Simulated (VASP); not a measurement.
Data:

```xyz
3
Lattice="0.0000 2.9743 2.9743 2.9743 0.0000 2.9743 2.9743 2.9743 0.0000" Properties=species:S:1:pos:R:3 pbc="T T T"
Li     1.4872     1.4872     1.4872
Li     4.4615     4.4615     4.4615
Se     0.0000     0.0000     0.0000
```

The numbers are results of PBEsol GGA, VASP's PBE PAW potentials (set 64) (plane waves; VASP), not measurements. Run with 520 eV cut-off, 10×10×10 Γ-centred mesh, Gaussian smearing of 0.010 eV, potentials Li_sv Se.

Give the direction-averaged independent-particle dielectric function (no local fields, no excitons; a broadening of 0.1 eV leaves a tail below the gap, and fine structure carries the noise of the k-mesh).

| ħω (eV) | ε₁ | ε₂ |
|---|---|---|
| 0.00 | 4.90 | 0.00 |
| 0.20 | 4.90 | 0.00 |
| 0.50 | 4.92 | 0.01 |
| 0.80 | 4.97 | 0.02 |
| 1.10 | 5.03 | 0.03 |
| 1.40 | 5.12 | 0.03 |
| 1.70 | 5.24 | 0.04 |
| 2.00 | 5.39 | 0.06 |
| 2.30 | 5.58 | 0.07 |
| 2.60 | 5.83 | 0.10 |
| 2.80 | 6.05 | 0.12 |
| 3.10 | 6.49 | 0.20 |
| 3.40 | 6.93 | 0.41 |
| 3.70 | 7.88 | 0.92 |
| 4.00 | 8.29 | 1.21 |
| 4.30 | 9.17 | 2.00 |
| 4.60 | 9.57 | 4.40 |
| 4.90 | 10.05 | 7.00 |
| 5.20 | 7.64 | 7.06 |
| 5.50 | 6.99 | 10.38 |
| 5.70 | 6.19 | 9.16 |
| 6.00 | 1.98 | 10.88 |
| 6.30 | 3.85 | 10.04 |
| 6.60 | -2.18 | 12.94 |
| 6.90 | -2.73 | 7.91 |
| 7.20 | -3.47 | 4.99 |
| 7.50 | -0.30 | 4.62 |
| 7.80 | -1.45 | 6.55 |
| 8.10 | -2.75 | 4.94 |
| 8.40 | -2.97 | 3.92 |
| 8.60 | -2.91 | 2.57 |
| 8.90 | -1.78 | 2.60 |
| 9.20 | -1.68 | 2.55 |
| 9.50 | -1.64 | 2.38 |
| 9.80 | -1.72 | 1.89 |
| 10.10 | -1.75 | 1.65 |
| 10.40 | -1.12 | 1.50 |
| 10.70 | -1.37 | 1.58 |
| 11.00 | -1.38 | 1.12 |
| 11.30 | -1.16 | 0.70 |
ε₂ peaks at 5.9 eV (height 12.1), 6.5 eV (height 13.7), 7.8 eV (height 6.6); ε₁(0) averages 4.90, so the electronic refractive index below the gap tends to √4.90 = 2.21.

The compound is Li2Se in the antifluorite structure. It was relaxed first.
